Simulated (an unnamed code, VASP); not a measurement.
# Li: VASP beside the unnamed code

One calculation is typed for both programs; each brings its own data sets. How far apart do they land? Of the first pair: The structure shown is the start of the unnamed-code relaxation below; VASP solves that cell, so the two are compared at the walk's first step.

Program: the unnamed code. Level of theory: plane waves, with VASP 6.6.1 beside it; PBE. Results are calculated unless marked as measured.

## Step 1: The structure

The cell holds 3 atoms: 3 Li. Its edges and angles: a = 3.490 Å, b = 3.490 Å, c = 30.780 Å, α = 90.0°, β = 90.0°, γ = 90.0°. Vacuum lies along c. The height across the vacuum is the one that the program set for its solve, not the one typed.

## Step 2: unnamed code: relaxation, PBE

The unnamed code runs on its default PAW (the set named soft_2) files.

The two programs are compared at the cell with which this relaxation starts, whose forces are those of its first step.

File input.yaml:

```yaml
crystal:
  lattice:
    - [3.49, 0.0, 0.0]
    - [0.0, 3.49, 0.0]
    - [0.0, 0.0, 16.49]
  atoms:
    - { symbol: Li, position: [0.0, 0.0, 0.394178] }
    - { symbol: Li, position: [0.5, 0.5, 0.5] }
    - { symbol: Li, position: [0.0, 0.0, 0.605822] }
  periodic: [true, true, false]
kpoints:
  mp_grid: { grid: [10, 10, 1] }
hamiltonian:
  xc: pbe
scf:
  occupations: { method: gaussian, width: 0.1 }
output:
  forces: true
  stress: true
  eigenvalues: true
relax:
  adjacent_minimum: "off"
  f_tol: 0.005
  max_steps: 80
  cell: { stress_2d_tol: 0.02 }
```

Command:

```console
> dft run input.yaml --threads 8 --pin off --max-ram 14336MiB --backend cpu --events-out ev --progress --plain --runs-dir out
```

Numbers of over 12 decimals in the logs are rounded to 6 here.

The program printed:

```text
Warning: crystal.periodic: the lattice vector that does not repeat stood 0.000° off the slab's normal, 16.490 Å along it as the deck builds it. The run solves the slab on a vector along the normal, 30.780 Å long, with every atom where it was (on the deck's vector they left 13.00 Å outside them, and the widest stretch free of ions among them is 1.75 Å). A fractional position that the run reports is one of the run's ce [...]
crystal.periodic: the lattice vector that does not repeat stood 0.000° off the slab's normal, 16.490 Å along it as the deck builds it. The run solves the slab on a vector along the normal, 30.780 Å long, with every atom where it was (on the deck's vector they left 13.00 Å outside them, and the widest stretch free of ions among them is 1.75 Å). A fractional position that the run reports is one of the run's cell, which [...]
Engine: dft, x86_64-unknown-linux-gnu
Pseudopotentials: kind: paw
Pseudopotential: Li, paw, valence charge 3, recommended cutoff 420 eV (normal), Li.paw
Functional definition: PBE
  parameter kappa = 0.804
  parameter beta = 0.066725
  exchange = pbe_x(kappa = kappa, mu = beta*pi^2/3)
  correlation = pbe_c(beta = beta)
Crystal: 3 atoms, lattice volume = 374.904 Å³
Basis set: ecut = 420 eV, 7259 PW (Γ), exchange–correlation on 48×48×432 points (8 copies of the dense FFT grid, shifted against one another)
Bands: 9, of which v1, the nominal top of the filled ones, is band 5 counted from 1 (4 counted from 0)
Symmetry: 16 space group operations
Space group: P4/mmm (ITA 123), of the structure as read, at distance tolerance 7.2e-5 Å
k-points: 21 of 100
Non-local potential: Li, projectors of the file, l = 0: 3, l = 1: 2, l = 2: 1
PAW form: soft (Blöchl's): semilocal exchange-correlation on the pseudo side does not see the compensation charge
PAW one-centre angular grid: Li, 110 points (default); XC on 64 Gauss nodes
Initial density: superposition of atomic densities (neutral atoms: chi_scale 0, normalization atom), corrected by the library's trained network
Initial wavefunctions: pseudopotential atomic-orbital guess
Functional: x = pbe(κ = 0.804, μ = 0.219515), c = pbe(β = 0.066725)
SCF iter   1: F=—  HF=-613.365551 eV  |F-HF|=—  |Δ(HF+E_count)|=         —  Δρ=4.94e-4  dr2=7.33e-3  ethr=1.77e-3  ⟨swp⟩=8.6  Hψ=1801  notcnv=0
preconditioner: auto → LDOS  [metal: Δε(μ)=0.096 eV  Ē_g=3.592 eV  σ=0.100 eV  W_gap=0.50  n_scr=14 (ndim 8)  ℏωp=3.3 eV  f_vac=0.708  D(μ)=1.51/eV (n_scr^D=8)  β→1.0]
SCF iter   2: F=—  HF=-613.364810 eV  |F-HF|=—  |Δ(HF+E_count)|=   7.41e-4  Δρ=2.04e-4  dr2=1.02e-3  ethr=8.14e-5  ⟨swp⟩=1.8  Hψ=390  notcnv=0
SCF iter   3: F=—  HF=-613.364841 eV  |F-HF|=—  |Δ(HF+E_count)|=   3.09e-5  Δρ=5.26e-5  dr2=4.90e-5  ethr=1.13e-5  ⟨swp⟩=1.6  Hψ=217  notcnv=0
SCF iter   4: F=—  HF=-613.364831 eV  |F-HF|=—  |Δ(HF+E_count)|=   9.70e-6  Δρ=1.33e-5  dr2=2.89e-6  ethr=5.44e-7  ⟨swp⟩=1.8  Hψ=213  notcnv=0
iter 5 did not close the SCF: its close was put off for the readings that it lacked (scf_convergence_deferred on its scf_iter line)
[...]
SCF 5 converged in 7 iterations: F = -613.508549 eV  dr2 = 1.85e-9
relax step   5: F+E_penalty+E_count = -613.50854863 eV  Δ(F+E_penalty+E_count) = -7.195e-3 eV  max|allowed force component| = 4.100e-2 eV/Å  Δτ_max = 0.1948 Å  P = +0.161 N/m  Ω = 268.708 Å³  energy of the carried Pulay correction = +1.427e-4 eV  fix = [c, alpha, beta]  reactions: c +0.000 N/m  (7 SCF iters, dr2 threshold 2.40e-7 eV, accepted)
[...]
relax step   6: F+E_penalty+E_count = -613.51285419 eV  Δ(F+E_penalty+E_count) = -4.306e-3 eV  max|allowed force component| = 9.471e-3 eV/Å  Δτ_max = 0.0600 Å  P = +0.098 N/m  Ω = 273.199 Å³  energy of the carried Pulay correction = +1.357e-4 eV  fix = [c, alpha, beta]  reactions: c +0.000 N/m  (6 SCF iters, dr2 threshold 1.05e-7 eV, accepted)
[...]
relax step   7: F+E_penalty+E_count = -613.51342383 eV  Δ(F+E_penalty+E_count) = -5.696e-4 eV  max|allowed force component| = 1.572e-4 eV/Å  Δτ_max = 0.0248 Å  P = -0.003 N/m  Ω = 277.001 Å³  energy of the carried Pulay correction = +1.299e-4 eV  fix = [c, alpha, beta]  reactions: c +0.000 N/m  (7 SCF iters, dr2 threshold 1.32e-8 eV, accepted)
[...]
relax step   8: F+E_penalty+E_count = -613.51320254 eV  Δ(F+E_penalty+E_count) = +2.213e-4 eV  max|allowed force component| = 1.911e-4 eV/Å  Δτ_max = 0.0000 Å  P = -0.002 N/m  Ω = 277.001 Å³  fix = [c, alpha, beta]  reactions: c +0.000 N/m  stress off target by 2.39e-3 N/m on what of the cell is left free  SCF on the basis re-selected at this cell (its energy is not comparable with the rows above)  (5 SCF iters)
basis re-selected at this cell: Δ(F+E_penalty+E_count) = +2.213e-4 eV, ΔP = +0.001 N/m vs the last step (what re-selecting the basis moved, of the pressure what is left beyond the Pulay correction that the steps carried, after the strain that the cell walked since its last selection, with what the two solves' SCF thresholds leave and, on support functions, any second-order correction that the steps lacked; it is no m [...]
SCF converged after 5 iterations
Free energy (F): -613.513203 eV
Harris-Foulkes:  -613.513203 eV  (|F-HF|=8.30e-12)
Internal energy: -613.504198 eV  (E = F + TS)
E sigma→0 (E₀):  -613.508701 eV
Entropy (-TS):   -0.009004 eV (-3.001 meV/atom)
Fermi energy:    -3.233142 eV
--- Per-component energies (eV) ---
  E_band       = -313.038215
  E_kinetic    = 63.099832
  E_local      = -4959.436827  (includes V_loc(G=0)·N_el)
  E_nonlocal   = -99.757171
  E_hartree    = 2379.510129
  E_xc         = -29.613835
  E_vxc        = -38.099564  (∫ρ·V_xc dr)
  E_paw        = -63.009297  (= ΣΔE_a)
  E_vpaw       = -37.864738  (= ΣTr[D̂ρ^β])
  E_aug_tail   = 0.000023  (compensation charges beyond the density's cutoff)
  E_ewald      = 2095.702948
  E_smearing   = -0.009004  (= −TS)
  E_closure    = 0.000000  (closes the sum)
  Σ components = -613.513203   (vs F -613.513203, Δ=0.00e0)
--- Forces (eV/Å), atoms counted from 1 ---
  atom   1  Li     0.00000000     0.00000000    -0.00019111
  atom   2  Li     0.00000000     0.00000000     0.00000000
  atom   3  Li     0.00000000     0.00000000     0.00019111
  max |Σ_I F_I| component: 4.07e-28 eV/Å
--- 2D stress c σ (N/m, compression-positive) ---
       -0.002394       0.000000       0.000000
        0.000000      -0.002394       0.000000
        0.000000       0.000000       0.000000
  P = ½ c Tr σ = -0.0024 N/m
--- Band table (eV; the first three rows and the last of 21) ---
  k-point 0: bands = ["-50.1573", "-50.1571", "-49.5392", "-6.4276", "-5.2544", "-3.6084", "-2.4367", "-0.3023", "-0.0726"]
  k-point 1: bands = ["-50.1565", "-50.1564", "-49.5384", "-6.3044", "-5.1292", "-3.4686", "-2.2735", "-0.1517", "0.0931"]
  k-point 2: bands = ["-50.1546", "-50.1545", "-49.5366", "-5.9356", "-4.7593", "-3.0649", "-1.7856", "0.2563", "0.5896"]
  k-point 20: bands = ["-50.1425", "-50.1425", "-49.5243", "-1.0769", "-1.0769", "0.3702", "0.3702", "1.5236", "1.8746"]
--- Relaxed structure (7 steps of the walk, 7 accepted, 1 SCFs on fresh bases) ---
  F+E_penalty+E_count = -613.51320254 eV   max|allowed force component| = 1.911e-4 eV/Å   (the final SCF, on the basis selected at the relaxed cell)
  cell:  # Å, volume = 277.0013 Å³
    - [2.999898, 0, 0.0]
    - [0, 2.999898, 0.0]
    - [0.0, 0.0, 30.78001912]
  atoms:
    - { symbol: Li, position: [0, 0, 0.197726] }
    - { symbol: Li, position: [0.5, 0.5, 0.267869] }
    - { symbol: Li, position: [0, 0, 0.338011] }
```

It took 5.2 s on 8 threads of Intel Xeon Platinum 8488C (Sapphire Rapids), shared host; peak memory 0.75 GiB.

## Step 3: VASP: single point, PBE, start cell, pair 1

The same cell, functional, mesh and smearing now go to VASP, with its own data sets.

Lines of VASP's logs that name or quote its potential files are left out.

File INCAR:

```
SYSTEM = Li
PREC = Accurate
ENCUT = 650
EDIFF = 1E-06
NELM = 120
ISMEAR = 0
SIGMA = 0.1
LREAL = .FALSE.
ALGO = Normal
GGA = PE
NBANDS = 10
LORBIT = 11
LWAVE = .FALSE.
LCHARG = .FALSE.
ISIF = 2
LDIPOL = .TRUE.
IDIPOL = 3
DIPOL = 0.5 0.5 0.268
LVHAR = .TRUE.
LASPH = .TRUE.
GGA_COMPAT = .FALSE.
NELMDL = -8
KPAR = 2
```

File POSCAR:

```
Li
1.0
    3.4900000000      0.0000000000      0.0000000000
    0.0000000000      3.4900000000      0.0000000000
    0.0000000000      0.0000000000     30.7800190000
Li
3
Direct
    0.0000000000      0.0000000000      0.2111757956
    0.5000000000      0.5000000000      0.2678685806
    0.0000000000      0.0000000000      0.3245613656
```

File KPOINTS:

```
Automatic mesh
0
Gamma
10 10 1
0 0 0
```

The projector-augmented-wave data sets are Li_sv (PBE family, release 64).

Command:

```console
> mpirun -np 2 vasp_std
```

The program printed:

```text
[banner, memory and clock lines left out]
running    2 mpi-ranks, on    1 nodes
 distrk:  each k-point on    1 cores,    2 groups
 distr:  one band on    1 cores,    1 groups

 POSCAR found type information on POSCAR Li
 POSCAR found :  1 types and       3 ions
 LDA part: xc-table for (Slater+PW92), standard interpolation
 POSCAR, INCAR and KPOINTS ok, starting setup
 FFT: planning ... GRIDC
 FFT: planning ... GRID_SOFT
 FFT: planning ... GRID
 WAVECAR not read
 entering main loop
       N       E                     dE             d eps       ncg     rms          rms(c)
DAV:   1     0.236540884146E+02    0.23654E+02   -0.48819E+03   428   0.666E+02
DAV:   2     0.292021249067E+01   -0.20734E+02   -0.19541E+02   656   0.120E+02
DAV:   3    -0.417803614748E+01   -0.70982E+01   -0.70493E+01   806   0.501E+01
DAV:   4    -0.543751006732E+01   -0.12595E+01   -0.12548E+01   654   0.305E+01
DAV:   5    -0.564319769896E+01   -0.20569E+00   -0.20554E+00   732   0.921E+00
DAV:   6    -0.564674588853E+01   -0.35482E-02   -0.35480E-02   624   0.144E+00
DAV:   7    -0.564682184484E+01   -0.75956E-04   -0.75956E-04   704   0.212E-01
DAV:   8    -0.564682363099E+01   -0.17861E-05   -0.17859E-05   678   0.297E-02    0.138E+00
DAV:   9    -0.524726069127E+01    0.39956E+00   -0.38459E-01   460   0.160E+00    0.739E-01
DAV:  10    -0.503342075392E+01    0.21384E+00   -0.66884E-01   526   0.194E+00    0.337E-01
DAV:  11    -0.502422566972E+01    0.91951E-02   -0.19022E-02   584   0.643E-01    0.138E-01
DAV:  12    -0.501385997968E+01    0.10366E-01   -0.17585E-02   586   0.332E-01    0.779E-02
DAV:  13    -0.501533846540E+01   -0.14785E-02   -0.14969E-02   574   0.234E-01    0.733E-02
DAV:  14    -0.501752481479E+01   -0.21863E-02   -0.36257E-03   508   0.196E-01    0.220E-02
DAV:  15    -0.501918188275E+01   -0.16571E-02   -0.79432E-04   526   0.759E-02    0.120E-02
DAV:  16    -0.501939475284E+01   -0.21287E-03   -0.14880E-04   582   0.365E-02    0.566E-03
DAV:  17    -0.501958463154E+01   -0.18988E-03   -0.37499E-05   516   0.178E-02    0.250E-03
DAV:  18    -0.501968015525E+01   -0.95524E-04   -0.23385E-05   552   0.117E-02    0.192E-03
DAV:  19    -0.501972370841E+01   -0.43553E-04   -0.13330E-05   522   0.925E-03    0.136E-03
DAV:  20    -0.501974593760E+01   -0.22229E-04   -0.40930E-06   532   0.487E-03    0.889E-04
DAV:  21    -0.501975203339E+01   -0.60958E-05   -0.32079E-07   556   0.185E-03    0.276E-04
DAV:  22    -0.501975742569E+01   -0.53923E-05   -0.13293E-07   452   0.104E-03    0.139E-04
DAV:  23    -0.501975869647E+01   -0.12708E-05   -0.42591E-08   496   0.561E-04    0.822E-05
DAV:  24    -0.501975914632E+01   -0.44985E-06   -0.17268E-08   416   0.314E-04
   1 F= -.50197591E+01 E0= -.50160562E+01  d E =-.740579E-02
```

Parts of OUTCAR (step 3):

```text
ion  position               nearest neighbor table
   1  0.000  0.000  0.211-
   2  0.500  0.500  0.268-
   3  0.000  0.000  0.325-

  LATTYP: Found a simple tetragonal cell.
 ALAT       =     3.4900000000
 C/A-ratio  =     8.8194896848

 Subroutine GETGRP returns: Found 16 space group operations
 (whereof  8 operations were pure point group operations)

The static configuration has the point symmetry C_4v.
 The point group associated with its full space group is D_4h.

 Found     21 irreducible k-points:

   k-points           NKPTS =     21   k-points in BZ     NKDIM =     21   number of bands    NBANDS=     10

   dimension x,y,z NGX =    30 NGY =   30 NGZ =  256
   dimension x,y,z NGXF=    60 NGYF=   60 NGZF=  512

   ENCUT  =  650.0 eV  47.77 Ry    6.91 a.u.   7.26  7.26 63.99*2*pi/ulx,y,z

   NELECT =       9.0000    total number of electrons

 k-points in reciprocal lattice and weights: Automatic mesh
   0.00000000  0.00000000  0.00000000       0.010
   0.10000000  0.00000000  0.00000000       0.040
   0.20000000  0.00000000  0.00000000       0.040
   0.30000000  0.00000000  0.00000000       0.040
   0.40000000  0.00000000  0.00000000       0.040
   0.50000000  0.00000000  0.00000000       0.020
   0.10000000  0.10000000  0.00000000       0.040
   0.20000000  0.10000000  0.00000000       0.080
   0.30000000  0.10000000  0.00000000       0.080
[...]
0.50000000  0.40000000  0.00000000       0.040
   0.50000000  0.50000000  0.00000000       0.010

 dipolmoment           0.000000      0.000000      0.000001 electrons x Angstroem

 average (electrostatic) potential at core
       1 -68.6988       2 -67.9438       3 -68.6988

 E-fermi :  -2.2397

 k-point     1 :       0.0000    0.0000    0.0000
  band No.  band energies     occupation
      1     -49.5950      2.00000
      2     -49.5944      2.00000
      3     -48.8420      2.00000
      4      -5.2508      2.00000
      5      -3.6898      2.00000
      6      -2.0185      0.00176
      7      -0.4076      0.00000
      8       0.5367      0.00000
      9       0.8333      0.00000
     10       0.8770      0.00000

 k-point     2 :       0.1000    0.0000    0.0000
  band No.  band energies     occupation
      1     -49.5949      2.00000
      2     -49.5942      2.00000
      3     -48.8419      2.00000
      4      -5.1572      2.00000
      5      -3.5922      2.00000
      6      -1.9136      0.00000
      7      -0.2962      0.00000
      8       0.6538      0.00000
      9       0.9546      0.00000
     10       0.9935      0.00000

 k-point     3 :       0.2000    0.0000    0.0000
  band No.  band energies     occupation
      1     -49.5946      2.00000
      2     -49.5940      2.00000
      3     -48.8417      2.00000
      4      -4.8764      2.00000
      5      -3.3036      2.00000
      6      -1.6170      0.00000
      7       0.0272      0.00000
      8       0.8492      0.00000
      9       1.1635      0.00000
     10       1.3142      0.00000

  Total       -0.8783614     -0.8783614     -0.1127097      0.0000000     -0.0000000      0.0000000
  in kB       -3.7537391     -3.7537391     -0.4816729      0.0000000     -0.0000000      0.0000000
  external PRESSURE =      -2.6630503 kB  Pullay stress =       0.0000000 kB

  energy-cutoff  :      650.00
  volume of cell :      374.90
      direct lattice vectors                 reciprocal lattice vectors
     3.490000000  0.000000000  0.000000000     0.286532951  0.000000000  0.000000000
     0.000000000  3.490000000  0.000000000     0.000000000  0.286532951  0.000000000
     0.000000000  0.000000000 30.780019000     0.000000000  0.000000000  0.032488609

 POSITION                                       TOTAL-FORCE (eV/Angst)
 -----------------------------------------------------------------------------------
      0.00000      0.00000      6.50000         0.000000     -0.000000      0.009709
      1.74500      1.74500      8.24500         0.000000      0.000000     -0.000000
      0.00000      0.00000      9.99000         0.000000      0.000000     -0.009709
 -----------------------------------------------------------------------------------
    total drift:                                0.000000      0.000000     -0.000018

  FREE ENERGIE OF THE ION-ELECTRON SYSTEM (eV)
  ---------------------------------------------------
  free  energy   TOTEN  =        -5.0197591463 eV

  energy  without entropy=       -5.0123533517  energy(sigma->0) =       -5.01605625

 vacuum level on the upper side and lower side of the slab         0.661         0.661

 total charge
# of ion       s       p       d       tot
------------------------------------------
    1        2.030   0.026   0.000   2.055
    2        2.031   0.041   0.000   2.072
    3        2.030   0.026   0.000   2.055
--------------------------------------------------
tot          6.091   0.093   0.000   6.183

[... 3 further parts left out ...]
```

The run ends at a pressure of -0.27 GPa, with forces up to 0.0097 eV/Å.

## Step 4: Differences

Known differences besides the potentials themselves: the unnamed code cuts the interaction across the vacuum, VASP repeats the sheet with a dipole correction (LDIPOL); the cutoff is 420 eV in the unnamed code and 650 eV in VASP. Total energies have different zeros and are not compared.

The largest component of a force difference here is 3 meV/Å. Where the cell holds vacuum, a pressure given here is an average over it and none of the material.

## Step 5: unnamed code: relaxation, PBE

This run makes the geometry at which the two programs are then compared.

The structure compared here is the end of the unnamed-code relaxation.

This is the run of step 2 again, met here at its other cell.

## Step 6: VASP: single point, PBE, relaxed cell, pair 2

The same cell, functional, mesh and smearing now go to VASP, with its own data sets.

INCAR is that of step 3.

File POSCAR:

```
Li
1.0
    2.9998976899      0.0000000000      0.0000000000
    0.0000000000      2.9998976899      0.0000000000
    0.0000000000      0.0000000000     30.7800191200
Li
3
Direct
    0.0000000000      0.0000000000      0.1977258086
    0.5000000000      0.5000000000      0.2678685795
    0.0000000000      0.0000000000      0.3380113505
```

KPOINTS is that of step 3.

Command:

```console
> mpirun -np 2 vasp_std
```

The program printed:

```text
[... set-up lines as in an earlier step ...]
 entering main loop
       N       E                     dE             d eps       ncg     rms          rms(c)
DAV:   1     0.238948440023E+02    0.23895E+02   -0.51536E+03   428   0.718E+02
DAV:   2     0.268933305409E+01   -0.21206E+02   -0.20303E+02   638   0.125E+02
DAV:   3    -0.474472629567E+01   -0.74341E+01   -0.73706E+01   796   0.512E+01
DAV:   4    -0.585522012616E+01   -0.11105E+01   -0.11082E+01   624   0.281E+01
[...]
DAV:  23    -0.516731560362E+01   -0.17887E-05   -0.22991E-07   508   0.171E-03    0.506E-04
DAV:  24    -0.516731996874E+01   -0.43651E-05   -0.35601E-07   492   0.155E-03    0.301E-04
DAV:  25    -0.516732011564E+01   -0.14690E-06   -0.16924E-08   428   0.588E-04
   1 F= -.51673201E+01 E0= -.51628183E+01  d E =-.900361E-02
```

(Continued in part 2 of 2.)

[Lines on the potential files, build, host, timing and source positions are cut from VASP's logs without a mark.]

[Logs are printed without paths, hosts, clocks, repeated set-up lines and the standing remarks that a program may print on its own settings, such as how far it seeks lower states.]

[Hosts, paths, dates, database ids (printed as entryN), source tags and the programs' standing remarks are cut or masked in the printed files.]

[VASP runs that did not converge can be left out without a line of their own.]
